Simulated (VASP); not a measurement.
Method: PBEsol GGA, VASP's PBE PAW potentials (set 64) (plane waves; VASP).

The input files of a VASP run:

### INCAR
```
SYSTEM = BAs
PREC = Accurate
ENCUT = 620
EDIFF = 1E-6
NELM = 100
ALGO = Normal
LREAL = .FALSE.
LASPH = .TRUE.
ISMEAR = 0
SIGMA = 0.05
GGA = PS
LMAXMIX = 4
LWAVE = .FALSE.
LCHARG = .FALSE.
IBRION = 2
ISIF = 3
NSW = 30
EDIFFG = -0.01
LATTICE_CONSTRAINTS = .FALSE. .FALSE. .TRUE.
```

POSCAR:
```
BAs
1.0
  3.4482539445   0.0000000000   0.0000000000
  0.0000000000   3.4482539445   0.0000000000
  0.0000000000   0.0000000000   4.6967555116
B As
2 2
Direct
  0.0000000000   1.0000000000   0.0000000000
  0.5000000000   0.5000000000   0.5000000000
  0.5000000000   0.0000000000   0.2500000000
  0.0000000000   0.5000000000   0.7500000000
```

**KPOINTS**
```
K-points
0
gamma
 7 7 5
```

POTCAR, in this order: B As (PBE.64 set). Program: vasp_std.

Output

**OSZICAR**
```
       N       E                     dE             d eps       ncg     rms          rms(c)
DAV:   1     0.470408353407E+02    0.47041E+02   -0.75905E+03   720   0.134E+03
DAV:   2    -0.221053310901E+02   -0.69146E+02   -0.63497E+02   960   0.180E+02
DAV:   3    -0.254473582087E+02   -0.33420E+01   -0.33051E+01   944   0.417E+01
DAV:   4    -0.254847095863E+02   -0.37351E-01   -0.37295E-01   904   0.437E+00
DAV:   5    -0.254854906693E+02   -0.78108E-03   -0.77883E-03   924   0.531E-01    0.660E+00
DAV:   6    -0.245019199811E+02    0.98357E+00   -0.19166E+00   868   0.817E+00    0.334E+00
DAV:   7    -0.243798053300E+02    0.12211E+00   -0.31678E-01  1016   0.342E+00    0.122E+00
DAV:   8    -0.243617191199E+02    0.18086E-01   -0.32366E-02   920   0.126E+00    0.156E-01
DAV:   9    -0.243618579621E+02   -0.13884E-03   -0.13830E-03   880   0.288E-01    0.657E-02
DAV:  10    -0.243619796512E+02   -0.12169E-03   -0.36175E-04   920   0.116E-01    0.248E-02
DAV:  11    -0.243619813801E+02   -0.17288E-05   -0.43281E-05   960   0.480E-02    0.131E-02
DAV:  12    -0.243619808516E+02    0.52851E-06   -0.31367E-06   848   0.124E-02
   1 F= -.24361981E+02 E0= -.24361981E+02  d E =-.243620E+02
       N       E                     dE             d eps       ncg     rms          rms(c)
DAV:   1    -0.243640030611E+02   -0.20217E-02   -0.42533E-02   816   0.157E+00    0.127E-01
DAV:   2    -0.243636119236E+02    0.39114E-03   -0.13708E-03   892   0.280E-01    0.822E-02
DAV:   3    -0.243634083472E+02    0.20358E-03   -0.56908E-04   840   0.137E-01    0.283E-02
DAV:   4    -0.243634018687E+02    0.64784E-05   -0.20776E-05   904   0.361E-02    0.195E-02
DAV:   5    -0.243633992919E+02    0.25768E-05   -0.88921E-06   892   0.184E-02    0.784E-03
DAV:   6    -0.243633993317E+02   -0.39832E-07   -0.60485E-07   468   0.569E-03
   2 F= -.24363399E+02 E0= -.24363399E+02  d E =-.141848E-02
```

### OUTCAR
```
------------------------ aborting loop because EDIFF is reached ----------------------------------------
  FORCE on cell =-STRESS in cart. coord.  units (eV):
  Direction    XX          YY          ZZ          XY          YZ          ZX
  --------------------------------------------------------------------------------------
  Total       -2.0761627     -2.0761627     -0.0207124      0.0000000      0.0000000      0.0000000
  in kB      -59.2077909    -59.2077909     -0.5906747      0.0000000      0.0000000      0.0000000
  external PRESSURE =     -39.6687522 kB  Pullay stress =       0.0000000 kB
  volume of cell :       56.18
      direct lattice vectors                 reciprocal lattice vectors
     3.448253944  0.000000000  0.000000000     0.290001843  0.000000000  0.000000000
     0.000000000  3.448253944  0.000000000     0.000000000  0.290001843  0.000000000
     0.000000000  0.000000000  4.724921827     0.000000000  0.000000000  0.211643713
  FREE ENERGIE OF THE ION-ELECTRON SYSTEM (eV)
  ---------------------------------------------------
  free  energy   TOTEN  =       -24.3633993317 eV

  energy  without entropy=      -24.3633993317  energy(sigma->0) =      -24.36339933

 reached required accuracy - stopping structural energy minimisation
```
(Selected blocks of OUTCAR.)

File CONTCAR:
```
BAs
   1.00000000000000
     3.4482539444999998    0.0000000000000000    0.0000000000000000
     0.0000000000000000    3.4482539444999998    0.0000000000000000
     0.0000000000000000    0.0000000000000000    4.7249218273347182
  B               As
     2     2
Direct
     1.0000000000000000    0.0000000000000000    0.0000000000000000
     0.5000000000000000    0.5000000000000000    0.5000000000000000
     0.5000000000000000    1.0000000000000000    0.2500000000000000
     0.0000000000000000    0.5000000000000000    0.7500000000000000
```

The compound is BAs in the zinc blende structure. This cell is a film held at an in-plane strain of +2 % and +2 %. Symmetry was kept, so distortions that lower it aren't found.
